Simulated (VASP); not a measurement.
Method: vdW-DF2, VASP's PBE PAW potentials (set 64) (plane waves; VASP 6.6.1).

VASP ran on this input.

File POSCAR:
```
Gd
1
    1.8709246108    -3.2405362516     0.0000000000
    1.8709246108     3.2405362516     0.0000000000
    0.0000000000     0.0000000000     5.8625636415
Gd
2
Direct
  0.3333330000   0.6666670000   0.2500000000
  0.6666670000   0.3333330000   0.7500000000
```

**KPOINTS**
```
Automatic mesh
0
Gamma
  11 11 7
```

INCAR:
```
SYSTEM=Gd
PREC=Accurate; ENCUT=520; LREAL=.FALSE.
LASPH=.TRUE.
EDIFF=1E-7; NELM=100; ALGO=Normal
LMAXMIX=6
ISMEAR=1; SIGMA=0.1
GGA=ML; LUSE_VDW=.TRUE.; AGGAC=0.0
ZAB_VDW=-1.8867
IBRION=2; NSW=30; ISIF=4
EDIFFG=-0.01
LWAVE=.FALSE.; LCHARG=.FALSE.
```

POTCAR, in this order: Gd_3 (PBE.64 set). Program: vasp_std.

What VASP printed:

File OSZICAR:
```
       N       E                     dE             d eps       ncg     rms          rms(c)
DAV:   1     0.444740301368E+02    0.44474E+02   -0.88304E+03  1664   0.121E+03
DAV:   2    -0.984556546696E+00   -0.45459E+02   -0.44397E+02  1799   0.233E+02
DAV:   3    -0.283152974481E+01   -0.18470E+01   -0.17215E+01  2302   0.277E+01
DAV:   4    -0.287016620482E+01   -0.38636E-01   -0.38289E-01  2065   0.410E+00
DAV:   5    -0.287157943649E+01   -0.14132E-02   -0.14126E-02  2568   0.578E-01    0.201E+01
DAV:   6    -0.289166433375E+01   -0.20085E-01   -0.25347E-02  1899   0.131E+00    0.121E+01
DAV:   7    -0.291221354337E+01   -0.20549E-01   -0.49846E-02  1769   0.187E+00    0.234E-01
DAV:   8    -0.291261463022E+01   -0.40109E-03   -0.29430E-03  2170   0.370E-01    0.850E-02
DAV:   9    -0.291275410854E+01   -0.13948E-03   -0.33152E-04  2421   0.127E-01    0.428E-02
DAV:  10    -0.291274610169E+01    0.80068E-05   -0.63234E-05  1954   0.589E-02    0.550E-02
DAV:  11    -0.291275402351E+01   -0.79218E-05   -0.16813E-05  1984   0.305E-02    0.370E-03
DAV:  12    -0.291275441772E+01   -0.39421E-06   -0.35354E-07  2223   0.393E-03    0.316E-03
DAV:  13    -0.291275445191E+01   -0.34187E-07   -0.77812E-08  1277   0.246E-03
   1 F= -.29127545E+01 E0= -.29126288E+01  d E =-.291275E+01
       N       E                     dE             d eps       ncg     rms          rms(c)
DAV:   1    -0.291405252425E+01   -0.12981E-02   -0.47425E-02  1674   0.157E+00    0.141E-01
DAV:   2    -0.291340573738E+01    0.64679E-03   -0.80565E-04  1984   0.228E-01    0.800E-02
DAV:   3    -0.291313952582E+01    0.26621E-03   -0.39582E-04  2214   0.142E-01    0.344E-02
DAV:   4    -0.291314317095E+01   -0.36451E-05   -0.52022E-05  2215   0.491E-02    0.194E-02
DAV:   5    -0.291314429115E+01   -0.11202E-05   -0.18441E-06  2283   0.105E-02    0.190E-03
DAV:   6    -0.291314429495E+01   -0.37987E-08   -0.20775E-07  1951   0.303E-03
   2 F= -.29131443E+01 E0= -.29131391E+01  d E =-.389843E-03
       N       E                     dE             d eps       ncg     rms          rms(c)
DAV:   1    -0.291364662197E+01   -0.50233E-03   -0.21668E-02  1664   0.106E+00    0.959E-02
DAV:   2    -0.291334844852E+01    0.29817E-03   -0.36889E-04  1974   0.155E-01    0.540E-02
DAV:   3    -0.291322730217E+01    0.12115E-03   -0.18190E-04  2209   0.961E-02    0.233E-02
DAV:   4    -0.291322920120E+01   -0.18990E-05   -0.23955E-05  2195   0.333E-02    0.131E-02
DAV:   5    -0.291322989999E+01   -0.69880E-06   -0.85602E-07  2260   0.713E-03    0.129E-03
DAV:   6    -0.291322990641E+01   -0.64183E-08   -0.82261E-08  1198   0.207E-03
   3 F= -.29132299E+01 E0= -.29132780E+01  d E =-.475455E-03
```

### OUTCAR
```
------------------------ aborting loop because EDIFF is reached ----------------------------------------
  FORCE on cell =-STRESS in cart. coord.  units (eV):
  Direction    XX          YY          ZZ          XY          YZ          ZX
  --------------------------------------------------------------------------------------
  Total       -0.5369151     -0.5369150     -0.5309003      0.0000000     -0.0000000      0.0000000
  in kB      -12.1011168    -12.1011151    -11.9655541      0.0000000     -0.0000000      0.0000000
  external PRESSURE =     -12.0559287 kB  Pullay stress =       0.0000000 kB
  volume of cell :       71.09
      direct lattice vectors                 reciprocal lattice vectors
     1.866286009 -3.232501969  0.000000000     0.267911776 -0.154678947 -0.000000000
     1.866286009  3.232501969 -0.000000000     0.267911776  0.154678947  0.000000000
     0.000000000 -0.000000000  5.891742316     0.000000000  0.000000000  0.169729080
 POSITION                                       TOTAL-FORCE (eV/Angst)
 -----------------------------------------------------------------------------------
      1.86629      1.07750      1.47294        -0.000000      0.000000      0.000000
      1.86629     -1.07750      4.41881         0.000000     -0.000000      0.000000
 -----------------------------------------------------------------------------------
    total drift:                                0.000000      0.000123     -0.000011
  FREE ENERGIE OF THE ION-ELECTRON SYSTEM (eV)
  ---------------------------------------------------
  free  energy   TOTEN  =        -2.9132299064 eV

  energy  without entropy=       -2.9133742676  energy(sigma->0) =       -2.91327803

 reached required accuracy - stopping structural energy minimisation
```
(Selected blocks of OUTCAR.)

File CONTCAR:
```
Gd
   1.00000000000000
     1.8662860087896931   -3.2325019688282945    0.0000000000000000
     1.8662860087896931    3.2325019688282945   -0.0000000000000000
     0.0000000000000000   -0.0000000000000000    5.8917423158554989
  Gd
     2
Direct
     0.3333330000000032    0.6666669999999968    0.2500000000000000
     0.6666669999999968    0.3333330000000032    0.7500000000000000
```

### OUTCAR
```
 val. band max:        2.9512895693   @ k =   0.3636   0.1818   0.4286

 cond. band min:       2.9685108717   @ k =   0.1818   0.1818   0.4286


 Fermi energy:         2.9622378473

 k-point     1 :       0.0000    0.0000    0.0000
  band No.  band energies     occupation
      1     -19.3970      2.00000
      2     -18.8967      2.00000
      3     -18.8966      2.00000
      4     -18.8034      2.00000
      5     -18.8034      2.00000
      6     -18.7696      2.00000
      7      -1.5907      2.00000
      8       0.9996      2.00000
      9       4.2937     -0.00000
     10       4.5116     -0.00000
     11       4.5116     -0.00000
     12       4.7684     -0.00000
     13       5.1150      0.00000

 k-point     2 :       0.0909    0.0000    0.0000
  band No.  band energies     occupation
      1     -19.3817      2.00000
      2     -18.9289      2.00000
      3     -18.9075      2.00000
      4     -18.8374      2.00000
      5     -18.8077      2.00000
      6     -18.7768      2.00000
      7      -1.4087      2.00000
      8       1.1756      2.00000
      9       4.0318     -0.00000
     10       4.1185     -0.00000
     11       4.6828     -0.00000
     12       4.9135     -0.00000
     13       5.0731      0.00000

 k-point     3 :       0.1818   -0.0000    0.0000
  band No.  band energies     occupation
      1     -19.3380      2.00000
      2     -19.0155      2.00000
      3     -18.9356      2.00000
      4     -18.9261      2.00000
      5     -18.8203      2.00000
      6     -18.7985      2.00000
      7      -0.8950      2.00000
      8       1.6262      2.00000
      9       3.4385     -0.00000
     10       3.5723     -0.00000
     11       4.5108     -0.00000
     12       5.0283      0.00000
     13       5.0651      0.00000

 k-point     4 :       0.2727   -0.0000    0.0000
  band No.  band energies     occupation
      1     -19.2734      2.00000
      2     -19.1291      2.00000
      3     -19.0369      2.00000
...
```

The 4f electrons are frozen in the core of the lanthanide potential, so the 4f levels and their magnetism are missing. The run is also not spin-polarised, though real Gd is ferromagnetic. Gd is a metal: the band edges printed above are only the states nearest the Fermi energy on this mesh, not the edges of a gap.

The crystal is elemental Gd in the hcp structure. This cell is one point of a volume scan, at 1.03 of the reference volume. Symmetry was kept, so distortions that lower it aren't found.
